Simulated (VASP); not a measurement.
# Driving VASP from ASE on PW, part 3 of 4

Do ASE scripts that read PW from different structure formats give one answer, and do several routes find one equilibrium volume? All runs use PBEsol. Left out of this account: 1 further run (self-consistent run: a reference on another mesh). The start is a cell from a database of measured crystal structures.

VASP 6.6.1; PBEsol; plane waves and PAW (P, W).

So far. Step 2 (Self-consistent run (PBEsol, through ASE)): The pressure is 15.79 GPa and the largest force 2.969 eV/Å, so the cell is not at a minimum at these settings. Step 3 (A single point (PBEsol, through ASE)): The energy lies +0.44 meV an atom from the first script, on another mesh.

## Step 4: Full relaxation (PBEsol, through ASE)

The start need not lie at this functional's minimum. ISIF = 3 frees volume, shape and positions, and EDIFFG sets the threshold on forces and stress at which the search stops.

File run.py:

```python
import numpy as np
from ase.calculators.vasp import Vasp
from ase import Atoms

atoms = Atoms(['P', 'P', 'P', 'P', 'W', 'W', 'W', 'W'],
              cell=[[5.717, 0.0, 0.0], [0.0, 3.238, 0.0], [0.0, 0.0, 6.219]],
              scaled_positions=[[0.8, 0.75, 0.62], [0.2, 0.25, 0.38], [0.7, 0.25, 0.12], [0.3, 0.75, 0.88], [0.0, 0.75, 0.175], [0.0, 0.25, 0.825], [0.5, 0.25, 0.675], [0.5, 0.75, 0.325]],
              pbc=True)

calc = Vasp(
    xc='pbesol',
    pp='PBE',
    prec='Accurate',
    encut=400,
    ediff=1e-06,
    nelm=100,
    ismear=-1,
    sigma=0.05,
    lreal=False,
    algo='Normal',
    nbands=30,
    lasph=True,
    lorbit=11,
    lwave=False,
    lcharg=False,
    kpar=8,
    ibrion=2,
    nsw=60,
    isif=3,
    ediffg=-0.01,
    pp_version='64',
    setups={'P': '', 'W': ''},
    kpts=(5, 9, 5),
    gamma=True,
    txt='vasp.out',
)
atoms.calc = calc

print("energy (eV):", round(atoms.get_potential_energy(), 6))
print("Fermi level (eV):", round(calc.get_fermi_level(), 4))
print("forces (eV/A):")
print(np.round(atoms.get_forces(), 4))
print("stress (GPa, Voigt, tension positive):", np.round(atoms.get_stress() * 160.21766, 3))
print("cell (A, degrees):", np.round(atoms.cell.cellpar(), 4))
print("volume (A^3):", round(atoms.get_volume(), 4))
print("positions:")
print(np.round(atoms.get_scaled_positions(), 5))
```

Potentials, in the order of the species: P and W (PBE family, release 64).

Command:

```
> export ASE_VASP_COMMAND="mpirun -np 8 vasp_std"
> python run.py
```

The program printed:

```text
energy (eV): -82.259747
Fermi level (eV): 9.5044
forces (eV/A):
[[-0.0019 -0.     -0.002 ]
 [ 0.0019  0.      0.002 ]
 [ 0.0019  0.     -0.002 ]
 [-0.0019 -0.      0.002 ]
 [ 0.0013  0.     -0.0005]
 [-0.0013 -0.      0.0005]
 [-0.0013 -0.     -0.0005]
 [ 0.0013  0.      0.0005]]
stress (GPa, Voigt, tension positive): [-0.048 -0.051 -0.051 -0.    -0.    -0.   ]
cell (A, degrees): [ 5.6832  3.2216  6.2205 90.     90.     90.    ]
volume (A^3): 113.8909
positions:
[[0.81905 0.75    0.56476]
 [0.18095 0.25    0.43524]
 [0.68095 0.25    0.06476]
 [0.31905 0.75    0.93524]
 [0.98693 0.75    0.18806]
 [0.01307 0.25    0.81194]
 [0.51307 0.25    0.68806]
 [0.48693 0.75    0.31194]]
```

Run time: 3.3 min. Hardware: 8 MPI ranks of Intel Xeon Platinum 8488C (Sapphire Rapids), shared host; peak memory 2.4 GiB; 26 min of CPU time.

ASE turned this into the INCAR:

```
ENCUT = 400.000000
SIGMA = 0.050000
EDIFF = 1.00e-06
EDIFFG = -1.00e-02
ALGO = Normal
GGA = PS
PREC = Accurate
IBRION = 2
ISIF = 3
ISMEAR = -1
KPAR = 8
LORBIT = 11
NBANDS = 30
NELM = 100
NSW = 60
LASPH = .TRUE.
LCHARG = .FALSE.
LWAVE = .FALSE.
LREAL = .FALSE.
```

ASE turned this into the KPOINTS:

```
KPOINTS created by Atomic Simulation Environment
0
Gamma
5 9 5
0 0 0
```

vasp.out:

```text
[... set-up lines as in an earlier step ...]
 entering main loop
       N       E                     dE             d eps       ncg     rms          rms(c)
[... 14 cycles as in an earlier step ...]
   1 F= -.79709342E+02 E0= -.79692223E+02  d E =-.797093E+02
 curvature:   0.00 expect dE= 0.000E+00 dE for cont linesearch  0.000E+00
 trial: gam= 0.00000 g(F)=  0.177E+01 g(S)=  0.246E+01 ort = 0.000E+00 (trialstep = 0.100E+01)
 search vector abs. value=  0.423E+01
 bond charge predicted
       N       E                     dE             d eps       ncg     rms          rms(c)
DAV:   1    -0.808184719751E+02   -0.11091E+01   -0.13987E+02  2700   0.556E+01    0.223E+01
DAV:   2    -0.796526528503E+02    0.11658E+01   -0.49377E+00  3394   0.111E+01    0.143E+01
DAV:   3    -0.790141773373E+02    0.63848E+00   -0.11628E+00  3426   0.465E+00    0.290E+00
DAV:   4    -0.789917770533E+02    0.22400E-01   -0.87829E-02  3808   0.130E+00    0.616E-01
DAV:   5    -0.789917336586E+02    0.43395E-04   -0.44614E-03  3576   0.314E-01    0.205E-01
DAV:   6    -0.789917724045E+02   -0.38746E-04   -0.20133E-04  4104   0.649E-02    0.674E-02
DAV:   7    -0.789917743610E+02   -0.19565E-05   -0.22640E-05  3724   0.195E-02    0.134E-02
DAV:   8    -0.789917732900E+02    0.10710E-05   -0.69564E-06  3488   0.130E-02    0.474E-03
DAV:   9    -0.789917734289E+02   -0.13885E-06   -0.34632E-07  2046   0.315E-03
   2 F= -.78991773E+02 E0= -.78970324E+02  d E =0.717568E+00
[... from here on, the cycles between the ionic steps are left out ...]
   3 F= -.80522243E+02 E0= -.80504532E+02  d E =-.812901E+00
   4 F= -.81413665E+02 E0= -.81398322E+02  d E =-.891423E+00
   5 F= -.81541901E+02 E0= -.81525555E+02  d E =-.101966E+01
   6 F= -.82018097E+02 E0= -.81999450E+02  d E =-.476195E+00
   7 F= -.82025883E+02 E0= -.82007848E+02  d E =-.483981E+00
   8 F= -.82148070E+02 E0= -.82130971E+02  d E =-.122188E+00
   9 F= -.82152646E+02 E0= -.82135024E+02  d E =-.126764E+00
  10 F= -.82192910E+02 E0= -.82180115E+02  d E =-.402639E-01
  11 F= -.82211421E+02 E0= -.82197033E+02  d E =-.587745E-01
  12 F= -.82248314E+02 E0= -.82235338E+02  d E =-.368930E-01
  13 F= -.82261124E+02 E0= -.82249143E+02  d E =-.497034E-01
  14 F= -.82270920E+02 E0= -.82258703E+02  d E =-.979544E-02
  15 F= -.82270933E+02 E0= -.82258730E+02  d E =-.980830E-02
  16 F= -.82269190E+02 E0= -.82257039E+02  d E =0.174244E-02
  17 F= -.82271800E+02 E0= -.82259621E+02  d E =-.867577E-03
  18 F= -.82271800E+02 E0= -.82259620E+02  d E =-.867113E-03
  19 F= -.82271904E+02 E0= -.82259722E+02  d E =-.103849E-03
  20 F= -.82271915E+02 E0= -.82259732E+02  d E =-.115332E-03
 curvature:  -0.58 expect dE=-0.283E-04 dE for cont linesearch -0.728E-07
 trial: gam= 0.21652 g(F)=  0.421E-04 g(S)=  0.671E-05 ort = 0.522E-05 (trialstep = 0.835E+00)
 search vector abs. value=  0.612E-04
 bond charge predicted
       N       E                     dE             d eps       ncg     rms          rms(c)
DAV:   1    -0.822719331737E+02   -0.17328E-04   -0.44348E-03  2700   0.294E-01    0.326E-02
DAV:   2    -0.822719362675E+02   -0.30938E-05   -0.62036E-05  3678   0.405E-02    0.234E-02
DAV:   3    -0.822719352028E+02    0.10647E-05   -0.31223E-06  2926   0.889E-03    0.552E-03
DAV:   4    -0.822719353769E+02   -0.17404E-06   -0.39036E-07  1836   0.345E-03
  21 F= -.82271935E+02 E0= -.82259747E+02  d E =-.203612E-04
 trial-energy change:   -0.000020  1 .order   -0.000019   -0.000042    0.000003
 step:   0.7786(harm=  0.7786)  dis= 0.00058  next Energy=   -82.271934 (dE=-0.194E-04)
 reached required accuracy - stopping structural energy minimisation
```

Parts of OUTCAR (step 4):

```text
 Found     45 irreducible k-points:

   NELECT =      44.0000    total number of electrons

 E-fermi :   9.5044

 k-point     1 :       0.0000    0.0000    0.0000
  band No.  band energies     occupation
    ...
     19       8.4392      2.00000
     20       8.5934      2.00000
     21       8.5939      2.00000
     22       8.8131      2.00000
     23       9.0543      1.99975
     24      10.0507      0.00004
     25      10.4720      0.00000
     26      10.7019      0.00000
     27      10.9093      0.00000
     28      11.3110      0.00000
    ...

 k-point     2 :       0.2000    0.0000    0.0000
  band No.  band energies     occupation
    ...
     19       8.2854      2.00000
     20       8.3458      2.00000
     21       8.4007      2.00000
     22       9.2971      1.96884
     23       9.4876      1.16707
     24      10.2056      0.00000
     25      10.2410      0.00000
     26      10.7205      0.00000
     27      10.9872      0.00000
     28      11.4029      0.00000
    ...

  Total        0.0343721      0.0363771      0.0363152      0.0000000      0.0000000      0.0000000
  in kB        0.4835344      0.5117397      0.5108696      0.0000000      0.0000000      0.0000000
  external PRESSURE =       0.5020479 kB  Pullay stress =       0.0000000 kB

  energy-cutoff  :      400.00
  volume of cell :      113.89
      direct lattice vectors                 reciprocal lattice vectors
     5.683157835  0.000000000  0.000000000     0.175958513 -0.000000000  0.000000000
     0.000000000  3.221596570  0.000000000    -0.000000000  0.310405098  0.000000000
     0.000000000  0.000000000  6.220540233     0.000000000  0.000000000  0.160757742

 POSITION                                       TOTAL-FORCE (eV/Angst)
 -----------------------------------------------------------------------------------
      4.65481      2.41620      3.51310        -0.001919     -0.000000     -0.001972
      1.02835      0.80540      2.70744         0.001919      0.000000      0.001972
      3.86993      0.80540      0.40283         0.001919      0.000000     -0.001972
      1.81323      2.41620      5.81771        -0.001919     -0.000000      0.001972
      5.60887      2.41620      1.16982         0.001253      0.000000     -0.000468
      0.07429      0.80540      5.05072        -0.001253     -0.000000      0.000468
      2.91587      0.80540      4.28009        -0.001253     -0.000000     -0.000468
      2.76729      2.41620      1.94045         0.001253      0.000000      0.000468
 -----------------------------------------------------------------------------------
    total drift:                               -0.000000     -0.000000     -0.000000

  FREE ENERGIE OF THE ION-ELECTRON SYSTEM (eV)
  ---------------------------------------------------
  free  energy   TOTEN  =       -82.2719353769 eV

  energy  without entropy=      -82.2475581662  energy(sigma->0) =      -82.25974677

 reached required accuracy - stopping structural energy minimisation

 total charge
# of ion       s       p       d       tot
------------------------------------------
    1        0.999   1.492   0.000   2.491
    2        0.999   1.492   0.000   2.491
    3        0.999   1.492   0.000   2.491
    4        0.999   1.492   0.000   2.491
    5        0.576   0.706   4.418   5.700
    6        0.576   0.706   4.418   5.700
    7        0.576   0.706   4.418   5.700
    8        0.576   0.706   4.418   5.700
--------------------------------------------------
tot          6.300   8.791  17.673  32.764

[... 8 parts as in an earlier step ...]

[... 5 further parts left out ...]
```

CONTCAR:

```
P  W
   1.00000000000000
     5.6831578350680099    0.0000000000000000    0.0000000000000000
     0.0000000000000000    3.2215965697390141    0.0000000000000000
     0.0000000000000000    0.0000000000000000    6.2205402325041126
  P               W
     4     4
Direct
     0.8190531103962839    0.7500000000000000    0.5647586857164982
     0.1809468896037161    0.2500000000000000    0.4352413142835018
     0.6809468896037161    0.2500000000000000    0.0647586857164984
     0.3190531103962840    0.7500000000000000    0.9352413142835018
     0.9869285322357961    0.7500000000000000    0.1880582399014240
     0.0130714677642039    0.2500000000000000    0.8119417600985760
     0.5130714677642039    0.2500000000000000    0.6880582399014240
     0.4869285322357961    0.7500000000000000    0.3119417600985759
```

The run keeps the 8 symmetry operations of its start, so it cannot find a distortion of lower symmetry.

Relaxation path:

| step | energy less that of the first step (eV) | largest force (eV/Å) | pressure (GPa) | volume (Å³) |
| --- | --- | --- | --- | --- |
| 1 | 0.0000 | 2.9690 | 15.79 | 115.12 |
| 2 | 0.7176 | 0.9705 | -29.07 | 140.37 |
| 3 | -0.8129 | 1.8266 | -8.44 | 124.87 |
| 4 | -1.7043 | 1.1131 | -4.46 | 120.91 |
| 5 | -1.8326 | 1.5912 | -0.76 | 118.87 |
| 6 | -2.3088 | 0.8705 | 1.98 | 114.77 |
| 7 | -2.3165 | 0.8932 | 1.40 | 115.20 |
| 8 | -2.4387 | 0.3434 | -5.22 | 117.04 |
| 9 | -2.4433 | 0.3593 | -4.23 | 116.74 |
| 10 | -2.4836 | 0.4533 | 3.89 | 112.72 |
| 11 | -2.5021 | 0.4053 | 0.84 | 114.12 |
| 12 | -2.5390 | 0.2148 | 0.48 | 114.07 |
| 13 | -2.5518 | 0.1888 | 0.19 | 114.01 |
| 14 | -2.5616 | 0.0321 | -0.76 | 114.24 |
| 15 | -2.5616 | 0.0342 | -0.72 | 114.23 |
| 16 | -2.5598 | 0.0408 | 1.38 | 113.34 |
| 17 | -2.5625 | 0.0274 | 0.04 | 113.90 |
| 18 | -2.5625 | 0.0274 | 0.03 | 113.91 |
| 19 | -2.5626 | 0.0142 | -0.01 | 113.91 |
| 20 | -2.5626 | 0.0124 | -0.02 | 113.92 |
| 21 | -2.5626 | 0.0028 | 0.05 | 113.89 |

| conventional cell, symmetrised | before | after | change |
| --- | --- | --- | --- |
| a (Å) | 5.717 | 5.683 | -0.6 % |
| b (Å) | 3.238 | 3.222 | -0.5 % |
| c (Å) | 6.219 | 6.221 | +0.0 % |
| volume (Å³/atom) | 14.39 | 14.24 | -1.1 % |

The atoms that moved most (Å, as changes of fractional coordinates times the final cell):

| atom | dx | dy | dz | length |
| --- | --- | --- | --- | --- |
| P2 | -0.108 | 0.000 | 0.344 | 0.360 |
| P3 | -0.108 | 0.000 | -0.344 | 0.360 |
| P1 | 0.108 | 0.000 | -0.344 | 0.360 |
| P4 | 0.108 | 0.000 | 0.344 | 0.360 |
| W6 | 0.074 | 0.000 | -0.081 | 0.110 |
| W5 | -0.074 | 0.000 | 0.081 | 0.110 |
| W7 | 0.074 | 0.000 | 0.081 | 0.110 |
| W8 | -0.074 | 0.000 | -0.081 | 0.110 |

The relaxed structure:

```xyz
8
Lattice="5.6832 0.0000 0.0000 0.0000 3.2216 0.0000 0.0000 0.0000 6.2205" Properties=species:S:1:pos:R:3 pbc="T T T"
P     4.6548    2.4162    3.5131
P     1.0283    0.8054    2.7074
P     3.8699    0.8054    0.4028
P     1.8132    2.4162    5.8177
W    -0.0743    2.4162    1.1698
W     0.0743    0.8054    5.0507
W     2.9159    0.8054    4.2801
W     2.7673    2.4162    1.9404
```

Numbers from this step:

```
free energy (TOTEN)             : -82.2719 eV
energy at zero smearing         : -82.2597 eV
Fermi energy                    : 9.504 eV
pressure                        : 0.05020 GPa
SCF cycles over all ionic steps : 145
```

It ends with a largest force of 0.003 eV/Å and a pressure of 0.05 GPa.

## Step 5: Energy against volume, from ASE (PBEsol)

An ASE loop scales the volume and fits the energies, which gives the bulk modulus from energies alone.

File run.py:

```python
import numpy as np
from ase.calculators.vasp import Vasp
from ase.io import read
from ase.eos import EquationOfState
from ase.units import GPa

atoms = read('PW.cif')

calc = Vasp(
    xc='pbesol',
    pp='PBE',
    prec='Accurate',
    encut=400,
    ediff=1e-06,
    nelm=100,
    ismear=-1,
    sigma=0.05,
    lreal=False,
    algo='Normal',
    nbands=30,
    lasph=True,
    lorbit=11,
    lwave=False,
    lcharg=False,
    kpar=8,
    isif=2,
    pp_version='64',
    setups={'P': '', 'W': ''},
    kpts=(5, 9, 5),
    gamma=True,
    txt='vasp.out',
)
atoms.calc = calc

cell, volumes, energies = atoms.get_cell(), [], []
for x in [0.94, 0.96, 0.98, 1.0, 1.02, 1.04, 1.06]:
    atoms.set_cell(cell * x ** (1 / 3), scale_atoms=True)
    volumes.append(atoms.get_volume())
    energies.append(atoms.get_potential_energy())
    print(f"{x:.2f}  V = {volumes[-1]:.4f} A^3  E = {energies[-1]:.6f} eV")
v0, e0, b0 = EquationOfState(volumes, energies, eos="birchmurnaghan").fit()
print(f"V0 = {v0:.4f} A^3  E0 = {e0:.6f} eV  B0 = {b0 / GPa:.2f} GPa")
```

File PW.cif:

```cif
data_PW
_cell_length_a 5.71700000
_cell_length_b 3.23800000
_cell_length_c 6.21900000
_cell_angle_alpha 90.00000000
_cell_angle_beta 90.00000000
_cell_angle_gamma 90.00000000
_space_group_name_H-M_alt 'P1'
_space_group_name_Hall 'P 1'
_space_group_IT_number 1
loop_
_space_group_symop_operation_xyz
'x,y,z'
loop_
_atom_site_label
_atom_site_type_symbol
_atom_site_symmetry_multiplicity
_atom_site_Wyckoff_symbol
_atom_site_fract_x
_atom_site_fract_y
_atom_site_fract_z
_atom_site_occupancy
P1 P 1 a 0.8000000000 0.7500000000 0.6200000000 1
P2 P 1 a 0.2000000000 0.2500000000 0.3800000000 1
P3 P 1 a 0.7000000000 0.2500000000 0.1200000000 1
P4 P 1 a 0.3000000000 0.7500000000 0.8800000000 1
W1 W 1 a 0.0000000000 0.7500000000 0.1750000000 1
W2 W 1 a 0.0000000000 0.2500000000 0.8250000000 1
W3 W 1 a 0.5000000000 0.2500000000 0.6750000000 1
W4 W 1 a 0.5000000000 0.7500000000 0.3250000000 1
```

The program printed:

```text
0.94  V = 108.2165 A^3  E = -78.564465 eV
0.96  V = 110.5190 A^3  E = -79.046732 eV
0.98  V = 112.8214 A^3  E = -79.419044 eV
1.00  V = 115.1239 A^3  E = -79.692223 eV
1.02  V = 117.4264 A^3  E = -79.875987 eV
1.04  V = 119.7289 A^3  E = -79.979194 eV
1.06  V = 122.0314 A^3  E = -80.009691 eV
V0 = 121.9093 A^3  E0 = -80.009773 eV  B0 = 243.10 GPa
```

It took 2.4 min on 8 MPI ranks; peak memory 2.1 GiB; 18 min of CPU time.

ASE turned this into the INCAR:

```
ENCUT = 400.000000
SIGMA = 0.050000
EDIFF = 1.00e-06
ALGO = Normal
GGA = PS
PREC = Accurate
ISIF = 2
ISMEAR = -1
KPAR = 8
LORBIT = 11
NBANDS = 30
NELM = 100
LASPH = .TRUE.
LCHARG = .FALSE.
LWAVE = .FALSE.
LREAL = .FALSE.
```

The KPOINTS that ASE wrote:

```
KPOINTS created by Atomic Simulation Environment
0
Gamma
5 9 5
0 0 0
```

VASP's own log, vasp.out (the last of its runs):

```text
[banner, memory and clock lines left out]
running    8 mpi-ranks, on    1 nodes
 distrk:  each k-point on    1 cores,    8 groups
 distr:  one band on    1 cores,    1 groups

 POSCAR found type information on POSCAR P W
 POSCAR found :  2 types and       8 ions
 [... a notice as in an earlier step ...]

 [... a notice as in an earlier step ...]

 LDA part: xc-table for (Slater+PW92), standard interpolation
 POSCAR, INCAR and KPOINTS ok, starting setup
 FFT: planning ... GRIDC
 FFT: planning ... GRID_SOFT
 FFT: planning ... GRID
 WAVECAR not read
 WARNING: random wavefunctions but no delay for mixing, default for NELMDL
 entering main loop
       N       E                     dE             d eps       ncg     rms          rms(c)
DAV:   1     0.125911917799E+03    0.12591E+03   -0.16547E+04  2700   0.106E+03
DAV:   2    -0.703326153411E+02   -0.19624E+03   -0.18723E+03  3444   0.253E+02
DAV:   3    -0.833570310017E+02   -0.13024E+02   -0.12526E+02  3696   0.588E+01
DAV:   4    -0.837220577136E+02   -0.36503E+00   -0.35818E+00  3650   0.998E+00
DAV:   5    -0.837325679228E+02   -0.10510E-01   -0.10465E-01  3704   0.153E+00    0.508E+01
DAV:   6    -0.805448523881E+02    0.31877E+01   -0.10835E+01  3948   0.134E+01    0.224E+01
DAV:   7    -0.800628926545E+02    0.48196E+00   -0.12008E+00  3328   0.513E+00    0.769E+00
DAV:   8    -0.800357282082E+02    0.27164E-01   -0.20981E-01  3776   0.223E+00    0.795E-01
DAV:   9    -0.800295164124E+02    0.62118E-02   -0.16899E-02  3320   0.593E-01    0.530E-01
DAV:  10    -0.800290764654E+02    0.43995E-03   -0.68214E-03  3622   0.364E-01    0.164E-01
DAV:  11    -0.800290036581E+02    0.72807E-04   -0.51010E-04  3634   0.103E-01    0.844E-02
DAV:  12    -0.800290066106E+02   -0.29525E-05   -0.61305E-05  3276   0.357E-02    0.354E-02
DAV:  13    -0.800290002775E+02    0.63331E-05   -0.37653E-05  3336   0.258E-02    0.342E-03
DAV:  14    -0.800290002063E+02    0.71192E-07   -0.29056E-06  2624   0.957E-03
   1 F= -.80029000E+02 E0= -.80009691E+02  d E =-.386180E-01
```

From OUTCAR (step 5):

```text
   ENCUT  =  400.0 eV  29.40 Ry    5.42 a.u.   9.51  5.38 10.34*2*pi/ulx,y,z

   NELECT =      44.0000    total number of electrons

 E-fermi :   8.6500

 k-point     1 :       0.0000    0.0000    0.0000
  band No.  band energies     occupation
    ...
     20       7.1858      2.00000
     21       7.6396      2.00000
     22       7.9779      2.00000
     23       8.0308      1.99999
     24       8.3283      1.99679
     25       9.4618      0.00000
     26       9.7569      0.00000
     27       9.8153      0.00000
     28      10.0143      0.00000
     29      10.7015      0.00000
    ...

  Total       -2.2411460      2.4980626     -0.7840797      0.0000000      0.0000000      0.0000000
  in kB      -29.4245123     32.7976284    -10.2943589      0.0000000      0.0000000      0.0000000
  external PRESSURE =      -2.3070809 kB  Pullay stress =       0.0000000 kB

 POSITION                                       TOTAL-FORCE (eV/Angst)
 -----------------------------------------------------------------------------------
      4.66330      2.47613      3.93140        -0.532273     -0.000000     -2.398219
      1.16583      0.82538      2.40957         0.532273      0.000000      2.398219
      4.08039      0.82538      0.76092         0.532273     -0.000000     -2.398219
      1.74874      2.47613      5.58006        -0.532273     -0.000000      2.398219
      0.00000      2.47613      1.10967        -0.189645     -0.000000      0.188023
      0.00000      0.82538      5.23130         0.189645      0.000000     -0.188023
      2.91456      0.82538      4.28016         0.189645      0.000000      0.188023
      2.91456      2.47613      2.06082        -0.189645     -0.000000     -0.188023
 -----------------------------------------------------------------------------------
    total drift:                               -0.000000     -0.000000     -0.000000

  FREE ENERGIE OF THE ION-ELECTRON SYSTEM (eV)
  ---------------------------------------------------
  free  energy   TOTEN  =       -80.0290002063 eV

  energy  without entropy=      -79.9903822099  energy(sigma->0) =      -80.00969121

[... 5 parts as in an earlier step ...]

[... 11 further parts left out ...]
```

This step gave:

```
bulk modulus                  : 243.1 GPa
equilibrium volume of the fit : 15.24 Å³/atom
```

The fitted volume lies +7.04 % from the relaxed one.

(Continued in part 4 of 4.)

[Lines on the potential files, build, host, timing and source positions are cut from VASP's logs without a mark.]

[Logs are printed without paths, hosts, clocks, repeated set-up lines and the standing remarks that a program may print on its own settings, such as how far it seeks lower states.]

[Hosts, paths, dates, database ids (printed as entryN), source tags and the programs' standing remarks are cut or masked in the printed files.]

[A measured line is paired with the nearest computed mode of its activity, which favours agreement.]

[In band tables of VASP the shares of atoms and orbitals are scaled to a sum of 1 inside the atoms' spheres.]
